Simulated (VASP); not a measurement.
Computed with PBE GGA, VASP's PBE PAW potentials (set 64) (plane waves; VASP).

The input files of a VASP run:

**KPOINTS**
```
Automatic mesh
0
Gamma
7 7 7
0 0 0
```

File POSCAR:
```
PbF2
1.0
  0.0000000000   2.9330943621   2.9330943621
  2.9330943621   0.0000000000   2.9330943621
  2.9330943621   2.9330943621   0.0000000000
Pb F
1 2
Direct
  0.0000000000   0.0000000000   0.0000000000
  0.2500000000   0.2500000000   0.2500000000
  0.7500000000   0.7500000000   0.7500000000
```

### INCAR
```
SYSTEM=PbF2
PREC=Accurate; ENCUT=620; LREAL=.False.
LASPH=.True.
EDIFF=1E-6; NELM=100; ALGO=Normal
LMAXMIX=4
ISMEAR=0; SIGMA=0.05
GGA=PE
IBRION=2; NSW=40; ISIF=3
EDIFFG=-0.02; PSTRESS=50
LWAVE=.False.; LCHARG=.False.
```

POTCAR, in this order: Pb_d F (PBE.64 set). Program: vasp_std.

Q: Estimate the energy per atom (σ→0), without the pV term.

A: 
```
Item                           Result
---------------------  --------------
energy per atom (σ→0)  -4.766 eV/atom
```

### OSZICAR
```
...
DAV:   7    -0.143006387459E+02    0.16008E-02   -0.41443E-01   726   0.462E+00    0.152E+00
DAV:   8    -0.142994164492E+02    0.12223E-02   -0.93675E-02   724   0.402E+00    0.483E-01
DAV:   9    -0.142969064376E+02    0.25100E-02   -0.16998E-02   884   0.111E+00    0.102E-01
DAV:  10    -0.142980172924E+02   -0.11109E-02   -0.12267E-03   720   0.283E-01    0.247E-02
DAV:  11    -0.142980319332E+02   -0.14641E-04   -0.58902E-05   760   0.710E-02    0.840E-03
DAV:  12    -0.142980395726E+02   -0.76394E-05   -0.12685E-05   722   0.286E-02    0.163E-03
DAV:  13    -0.142980396387E+02   -0.66160E-07   -0.43230E-07   608   0.548E-03
   1 F= -.12723087E+02 E0= -.12723087E+02  d E =-.127231E+02
```

The compound is PbF2 in the fluorite structure, the β form. It was relaxed first under an external pressure of 5 GPa. F and E0 in the last line of the OSZICAR include the pV term of that pressure, so they are enthalpies; the energy per atom leaves it out.
